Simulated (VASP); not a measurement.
Energy against volume of Sn (diamond). These are vdW-DF2, VASP's PBE PAW potentials (set 64) (plane waves; VASP 6.6.1) values and carry that method's errors. Numerical set-up: 520 eV cut-off, 9×9×9 Γ-centred mesh, first-order Methfessel-Paxton smearing of 0.10 eV, potentials Sn_d.

```csv
V (Å³/atom),E (eV/atom)
38.266,-0.37925
39.487,-0.38991
40.708,-0.39313
41.929,-0.39015
```

Problem. Fit these four points and predict the energy of the run at 43.151 Å³/atom.

Solution. A cubic in V^(−2/3), the third-order Birch-Murnaghan form, passes through the four points with V0 = 40.69 Å³/atom and B0 = 27 GPa, and gives -0.3820 eV/atom there. The run gave -0.3820 eV/atom, -0.0 meV/atom from the fit; all five points give B0 = 27 GPa.

The compound is Sn in the diamond structure, grey tin, stable below 13 °C. It was relaxed first, which changed the volume by +19 %.
